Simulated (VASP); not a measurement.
An input for Quantum ESPRESSO's pw.x (written as the equivalent of a VASP run, and not itself run):

```
&CONTROL
  calculation = 'scf'
  pseudo_dir = './pseudo'
  outdir = './out'
  tprnfor = .true.
  tstress = .true.
/
&SYSTEM
  ibrav = 0
  nat = 2
  ntyp = 2
  ecutwfc = 82
  occupations = 'smearing'
  smearing = 'fermi-dirac'
  degauss = 0.003675
  input_dft = 'pbe'
/
&ELECTRONS
  conv_thr = 7.3e-08
  electron_maxstep = 100
/
ATOMIC_SPECIES
  C 12.011 C.upf
  W 183.840 W.upf
CELL_PARAMETERS angstrom
     0.0000000    2.2461570    2.2461570
     2.2461570    0.0000000    2.2461570
     2.2461570    2.2461570    0.0000000
ATOMIC_POSITIONS crystal
  C    0.0000000  0.0000000  0.0000000
  W    0.5000000  0.5000000  0.5000000
K_POINTS automatic
  6 6 6 0 0 0
```

Task: Translate this input to VASP (INCAR, KPOINTS, POSCAR, choice of POTCAR).

Result: This is not unique; one that fits is 
### INCAR
```
SYSTEM = WC
PREC = Accurate
ENCUT = 400
EDIFF = 1E-6
NELM = 100
ALGO = Normal
LREAL = .FALSE.
LASPH = .TRUE.
ISMEAR = -1
SIGMA = 0.05
GGA = PE
LMAXMIX = 6
LWAVE = .FALSE.
LCHARG = .FALSE.
ISIF = 2
```

File POSCAR:
```
WC
3.1765460
  0.0000000000   0.7071067128   0.7071067128
  0.7071067128   0.0000000000   0.7071067128
  0.7071067128   0.7071067128   0.0000000000
C W
1 1
Direct
  0.0000000000   0.0000000000   0.0000000000
  0.5000000000   0.5000000000   0.5000000000
```

**KPOINTS**
```
Automatic mesh
0
Gamma
6 6 6
0 0 0
```

POTCAR, in this order: C W_sv (PBE.64 set). Program: vasp_std.

Limits of the translation: the potentials are each code's own (VASP's PAW set, PseudoDojo norm-conserving files in pw.x), so ENCUT and ecutwfc are chosen apart and not converted; conv_thr bounds pw.x's estimated SCF error, while EDIFF bounds the energy change between steps.

The structure was generated: WC was put into an ordered model structure, which need not be its known phase. The cell was not relaxed at this level, and its volume differs by -5.9 % from the start's. The k-mesh is coarse (spacing up to 0.40 per Å, 2π included), so the numbers may not be converged in it.
